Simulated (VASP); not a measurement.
# S on W(100): which site?

Aim: adsorption energies of S on the high-symmetry sites of W(100), at a coverage of 1/4.

Program: VASP 6.6.1. Level of theory: PBE; plane waves and PAW (W), in the first sound run; inputs show where later runs differ. Results are calculated unless marked as measured.

**1. Set-up**

It takes space group Im-3m (No. 229, cubic). The conventional cell has a = 3.160 Å, b = 3.160 Å, c = 3.160 Å, α = 90.00°, β = 90.00°, γ = 90.00°. W has 8 W at 2.74 Å nearest.

Structure file:

```cif
data_structure
_symmetry_space_group_name_H-M 'Im-3m'
_symmetry_Int_Tables_number 229
_cell_length_a 3.1600
_cell_length_b 3.1600
_cell_length_c 3.1600
_cell_angle_alpha 90.000
_cell_angle_beta 90.000
_cell_angle_gamma 90.000
_cell_volume 31.55
loop_
_atom_site_label
_atom_site_type_symbol
_atom_site_symmetry_multiplicity
_atom_site_Wyckoff_symbol
_atom_site_fract_x
_atom_site_fract_y
_atom_site_fract_z
_atom_site_occupancy
W1 W 2 a 0.00000 0.00000 0.00000 1
```

**2. The bulk reference, job relaxation, k-mesh 17×17×17**

The bulk crystal is relaxed first, so that the slabs are cut at this functional's lattice.

Input file INCAR:

```
SYSTEM = W
PREC = Accurate
ENCUT = 420
EDIFF = 1E-06
NELM = 120
ISMEAR = 1
SIGMA = 0.15
LREAL = .FALSE.
ALGO = Normal
GGA = PE
NBANDS = 9
LASPH = .TRUE.
LORBIT = 11
LWAVE = .FALSE.
LCHARG = .FALSE.
KPAR = 4
IBRION = 2
NSW = 30
ISIF = 3
EDIFFG = -0.01
POTIM = 0.4
```

Input file POSCAR:

```
W
1.0
   -1.5800000000      1.5800000000      1.5800000000
    1.5800000000     -1.5800000000      1.5800000000
    1.5800000000      1.5800000000     -1.5800000000
W
1
Direct
    0.0000000000      0.0000000000      0.0000000000
```

Input file KPOINTS:

```
Automatic mesh
0
Gamma
17 17 17
0 0 0
```

The projector-augmented-wave data sets are W (PBE family, release 64).

Command:

```
mpirun -np 4 vasp_std
```

The program printed:

```text
[banner, memory and clock lines left out]
running    4 mpi-ranks, on    1 nodes
 distrk:  each k-point on    1 cores,    4 groups
 distr:  one band on    1 cores,    1 groups

 POSCAR found type information on POSCAR W
 POSCAR found :  1 types and       1 ions
 LDA part: xc-table for (Slater+PW92), standard interpolation
 POSCAR, INCAR and KPOINTS ok, starting setup
 FFT: planning ... GRIDC
 FFT: planning ... GRID_SOFT
 FFT: planning ... GRID
 WAVECAR not read
 entering main loop
       N       E                     dE             d eps       ncg     rms          rms(c)
DAV:   1     0.465199577683E+01    0.46520E+01   -0.26455E+03  2994   0.477E+02
DAV:   2    -0.133464871483E+02   -0.17998E+02   -0.17222E+02  3422   0.119E+02
DAV:   3    -0.136881063775E+02   -0.34162E+00   -0.33860E+00  3434   0.132E+01
DAV:   4    -0.136891257666E+02   -0.10194E-02   -0.10192E-02  3452   0.734E-01
DAV:   5    -0.136891279581E+02   -0.21915E-05   -0.21923E-05  3466   0.312E-02    0.207E+01
DAV:   6    -0.132109703475E+02    0.47816E+00   -0.34074E-01  3302   0.379E+00    0.102E+01
DAV:   7    -0.130200553888E+02    0.19091E+00   -0.42212E-01  3420   0.405E+00    0.331E-01
DAV:   8    -0.130184826724E+02    0.15727E-02   -0.23077E-03  3201   0.365E-01    0.133E-01
DAV:   9    -0.130183116584E+02    0.17101E-03   -0.20141E-04  3544   0.695E-02    0.221E-02
DAV:  10    -0.130183119761E+02   -0.31768E-06   -0.18038E-05  3449   0.303E-02    0.221E-02
DAV:  11    -0.130183106703E+02    0.13058E-05   -0.71513E-07  1822   0.798E-03    0.470E-03
DAV:  12    -0.130183107104E+02   -0.40101E-07   -0.29604E-08  1567   0.204E-03
   1 F= -.13018311E+02 E0= -.13018181E+02  d E =-.130183E+02
 curvature:   0.00 expect dE= 0.000E+00 dE for cont linesearch  0.000E+00
 trial: gam= 0.00000 g(F)=  0.936E-65 g(S)=  0.148E-01 ort = 0.000E+00 (trialstep = 0.100E+01)
 search vector abs. value=  0.148E-01
 bond charge predicted
       N       E                     dE             d eps       ncg     rms          rms(c)
DAV:   1    -0.130178725464E+02    0.43812E-03   -0.57297E-01  2987   0.535E+00    0.228E+00
DAV:   2    -0.130092313322E+02    0.86412E-02   -0.90347E-03  3333   0.713E-01    0.978E-01
DAV:   3    -0.130067626766E+02    0.24687E-02   -0.63386E-03  3697   0.489E-01    0.239E-02
DAV:   4    -0.130067750964E+02   -0.12420E-04   -0.45663E-05  3284   0.439E-02    0.113E-02
DAV:   5    -0.130067884439E+02   -0.13347E-04   -0.37210E-05  3337   0.288E-02    0.370E-03
DAV:   6    -0.130067887629E+02   -0.31906E-06   -0.32766E-07  2086   0.457E-03
   2 F= -.13006789E+02 E0= -.13006772E+02  d E =0.115219E-01
 trial-energy change:    0.011522  1 .order    0.011176   -0.014786    0.037138
 step:   0.2768(harm=  0.2848)  dis= 0.00000  next Energy=   -13.020349 (dE=-0.204E-02)
 bond charge predicted
       N       E                     dE             d eps       ncg     rms          rms(c)
DAV:   1    -0.130260992653E+02   -0.19311E-01   -0.30616E-01  3006   0.399E+00    0.164E+00
DAV:   2    -0.130216319912E+02    0.44673E-02   -0.43516E-03  3355   0.481E-01    0.710E-01
DAV:   3    -0.130202869019E+02    0.13451E-02   -0.34782E-03  3767   0.368E-01    0.163E-02
DAV:   4    -0.130203019371E+02   -0.15035E-04   -0.23020E-05  3268   0.318E-02    0.116E-02
DAV:   5    -0.130203143569E+02   -0.12420E-04   -0.17539E-05  3387   0.203E-02    0.283E-03
DAV:   6    -0.130203144455E+02   -0.88598E-07   -0.17301E-07  1712   0.326E-03
   3 F= -.13020314E+02 E0= -.13020214E+02  d E =-.200374E-02
 curvature:  -0.14 expect dE=-0.602E-07 dE for cont linesearch -0.602E-07
 trial: gam= 0.00000 g(F)=  0.279E-64 g(S)=  0.423E-06 ort =-0.791E-04 (trialstep = 0.855E+00)
 search vector abs. value=  0.423E-06
 reached required accuracy - stopping structural energy minimisation
```

It took 13 s on 4 MPI ranks of Intel Xeon Platinum 8488C (Sapphire Rapids), shared host; peak memory 0.52 GiB.

The logs omit lines about the potential files and the build; timing stands in the text.

OUTCAR, selected parts (step 2):

```text
ion  position               nearest neighbor table
   1  0.000  0.000  0.000-

  LATTYP: Found a body centered cubic cell.
 ALAT       =     3.1600000000

 Subroutine GETGRP returns: Found 48 space group operations
 (whereof 48 operations were pure point group operations)

The static configuration has the point symmetry O_h .

 Found    165 irreducible k-points:

   k-points           NKPTS =    165   k-points in BZ     NKDIM =    165   number of bands    NBANDS=      9

   dimension x,y,z NGX =    18 NGY =   18 NGZ =   18
   dimension x,y,z NGXF=    36 NGYF=   36 NGZF=   36

   ENCUT  =  420.0 eV  30.87 Ry    5.56 a.u.   4.57  4.57  4.57*2*pi/ulx,y,z

   NELECT =       6.0000    total number of electrons

 k-points in reciprocal lattice and weights: Automatic mesh
   0.00000000  0.00000000  0.00000000       0.000
   0.05882353  0.00000000  0.00000000       0.002
   0.11764706  0.00000000  0.00000000       0.002
   0.17647059  0.00000000  0.00000000       0.002
   0.23529412  0.00000000  0.00000000       0.002
   0.29411765  0.00000000  0.00000000       0.002
   0.35294118  0.00000000  0.00000000       0.002
   0.41176471  0.00000000  0.00000000       0.002
   0.47058824  0.00000000  0.00000000       0.002
[...]
-0.47058824 -0.47058824  0.41176471       0.002
  -0.47058824  0.47058824  0.47058824       0.001

 average (electrostatic) potential at core
       1 -38.0151

 E-fermi :   7.7736

 k-point     1 :       0.0000    0.0000    0.0000
  band No.  band energies     occupation
      1      -1.8333      2.00000
      2       6.5031      2.00000
      3       6.5031      2.00000
      4       6.5031      2.00000
      5       9.9529     -0.00000
      6       9.9529     -0.00000
      7      22.9495      0.00000
      8      22.9495      0.00000
      9      22.9495      0.00000

 k-point     2 :       0.0588    0.0000    0.0000
  band No.  band energies     occupation
      1      -1.6711      2.00000
      2       6.4033      2.00000
      3       6.4819      2.00000
      4       6.6641      2.00000
      5       9.7953     -0.00000
      6       9.9555     -0.00000
      7      23.0888      0.00000
      8      23.2326      0.00000
      9      23.3459      0.00000

 k-point     3 :       0.1176    0.0000    0.0000
  band No.  band energies     occupation
      1      -1.2029      2.00000
      2       6.1295      2.00000
      3       6.3855      2.00000
      4       7.1413      2.00000
      5       9.4692     -0.00000
      6       9.9715     -0.00000
      7      23.4207      0.00000
      8      24.0536      0.00000
      9      24.3232      0.00000

  Total       -0.0019115     -0.0019115     -0.0019115      0.0000000      0.0000000      0.0000000
  in kB       -0.1919068     -0.1919068     -0.1919068      0.0000000      0.0000000      0.0000000
  external PRESSURE =      -0.1919068 kB  Pullay stress =       0.0000000 kB

  energy-cutoff  :      420.00
  volume of cell :       15.96
      direct lattice vectors                 reciprocal lattice vectors
    -1.586030819  1.586030819  1.586030819     0.000000000  0.315252386  0.315252386
     1.586030819 -1.586030819  1.586030819     0.315252386  0.000000000  0.315252386
     1.586030819  1.586030819 -1.586030819     0.315252386  0.315252386  0.000000000

 POSITION                                       TOTAL-FORCE (eV/Angst)
 -----------------------------------------------------------------------------------
      0.00000      0.00000      0.00000        -0.000000     -0.000000      0.000000
 -----------------------------------------------------------------------------------
    total drift:                                0.000000      0.000000      0.000000

  FREE ENERGIE OF THE ION-ELECTRON SYSTEM (eV)
  ---------------------------------------------------
  free  energy   TOTEN  =       -13.0203144455 eV

  energy  without entropy=      -13.0200146012  energy(sigma->0) =      -13.02021450

 reached required accuracy - stopping structural energy minimisation

 total charge
# of ion       s       p       d       tot
------------------------------------------
    1        0.674   0.721   4.144   5.539

[... 3 further parts left out ...]
```

The data set W keeps the semicore shell frozen, which is cheaper and a little less accurate. The run keeps the 48 symmetry operations of its start, so it cannot find a distortion of lower symmetry.

Step by step:

| step | energy less that of the first step (eV) | largest force (eV/Å) | pressure (GPa) | volume (Å³) |
| --- | --- | --- | --- | --- |
| 1 | 0.0000 | 0.0000 | 3.63 | 15.78 |
| 2 | 0.0115 | 0.0000 | -8.75 | 16.44 |
| 3 | -0.0020 | 0.0000 | -0.02 | 15.96 |

| conventional cell, symmetrised | before | after | change |
| --- | --- | --- | --- |
| a (Å) | 3.160 | 3.172 | +0.4 % |
| b (Å) | 3.160 | 3.172 | +0.4 % |
| c (Å) | 3.160 | 3.172 | +0.4 % |
| volume (Å³/atom) | 15.78 | 15.96 | +1.1 % |

Final coordinates:

```
W
1.0
    -1.58603    1.58603    1.58603
     1.58603   -1.58603    1.58603
     1.58603    1.58603   -1.58603
W
1
Direct
  0.00000 0.00000 0.00000
```

This step gave:

| Property | Result |
| --- | --- |
| electronic cycles | 24 |
| electrons | 6 |
| free energy (TOTEN) | -13.02 eV |
| energy at zero smearing | -13.02 eV |
| Fermi energy | 7.774 eV |
| metallic | yes |

The run ended after 3 ionic steps, 0.002 eV below its first step, once forces and stress met EDIFFG = -0.01.

Energy at zero smearing: -13.02021 eV.

**3. The bulk reference, job self-consistent run, k-mesh 21×21×21**

Input file INCAR:

```
SYSTEM = W
PREC = Normal
ENCUT = 320
EDIFF = 1E-06
NELM = 120
ISMEAR = 1
SIGMA = 0.15
LREAL = .FALSE.
ALGO = Fast
GGA = PE
NBANDS = 9
LASPH = .TRUE.
LORBIT = 11
LWAVE = .FALSE.
LCHARG = .FALSE.
KPAR = 4
```

Input file POSCAR:

```
W
1.0
   -1.5860308191      1.5860308191      1.5860308191
    1.5860308191     -1.5860308191      1.5860308191
    1.5860308191      1.5860308191     -1.5860308191
W
1
Direct
    0.0000000000      0.0000000000      0.0000000000
```

Input file KPOINTS:

```
Automatic mesh
0
Gamma
21 21 21
0 0 0
```

Command:

```
mpirun -np 4 vasp_std
```

The program printed:

```text
[... set-up lines as in an earlier step ...]
 entering main loop
       N       E                     dE             d eps       ncg     rms          rms(c)
DAV:   1    -0.936544708897E+00   -0.93654E+00   -0.22076E+03  5486   0.371E+02
DAV:   2    -0.134749939859E+02   -0.12538E+02   -0.12006E+02  5976   0.964E+01
DAV:   3    -0.137006980308E+02   -0.22570E+00   -0.22442E+00  5998   0.101E+01
DAV:   4    -0.137012334810E+02   -0.53545E-03   -0.53542E-03  5986   0.519E-01
[...]
RMM:  12    -0.130128313752E+02   -0.36630E-05   -0.15539E-05  5706   0.232E-02    0.591E-02
RMM:  13    -0.130128271123E+02    0.42629E-05   -0.35436E-06  5534   0.132E-02    0.300E-02
RMM:  14    -0.130128271900E+02   -0.77702E-07   -0.33030E-07  3419   0.470E-03
   1 F= -.13012827E+02 E0= -.13012504E+02  d E =-.971017E-03
```

It took 6.4 s on 4 MPI ranks; peak memory 0.45 GiB.

OUTCAR, selected parts (step 3):

```text
  Total       -0.0899007     -0.0899007     -0.0899007      0.0000000      0.0000000      0.0000000
  in kB       -9.0256571     -9.0256571     -9.0256571      0.0000000      0.0000000      0.0000000
  external PRESSURE =      -9.0256571 kB  Pullay stress =       0.0000000 kB

 POSITION                                       TOTAL-FORCE (eV/Angst)
 -----------------------------------------------------------------------------------
      0.00000      0.00000      0.00000        -0.000000     -0.000000      0.000000
 -----------------------------------------------------------------------------------
    total drift:                               -0.000000      0.000000     -0.000000

  FREE ENERGIE OF THE ION-ELECTRON SYSTEM (eV)
  ---------------------------------------------------
  free  energy   TOTEN  =       -13.0128271900 eV

  energy  without entropy=      -13.0118561731  energy(sigma->0) =      -13.01250352

[... 3 further parts left out ...]
[key lines of the parts left out:]
E-fermi :   7.8244
```

Numbers from this step:

```
electronic cycles       : 14
free energy (TOTEN)     : -13.01 eV
energy at zero smearing : -13.01 eV
Fermi energy            : 7.824 eV
```

Energy at zero smearing: -13.01250 eV.

The run ends at a pressure of -0.90 GPa.

(Continued in part 2 of 8.)

[Lines on the potential files, build, host, timing and source positions are cut from VASP's logs without a mark.]

[Logs are printed without paths, hosts, clocks, repeated set-up lines and the standing remarks that a program may print on its own settings, such as how far it seeks lower states.]

[Hosts, paths, dates, database ids (printed as entryN), source tags and the programs' standing remarks are cut or masked in the printed files.]

[Runs that stopped without an error message from VASP are left out.]

[In band tables of VASP the shares of atoms and orbitals are scaled to a sum of 1 inside the atoms' spheres.]
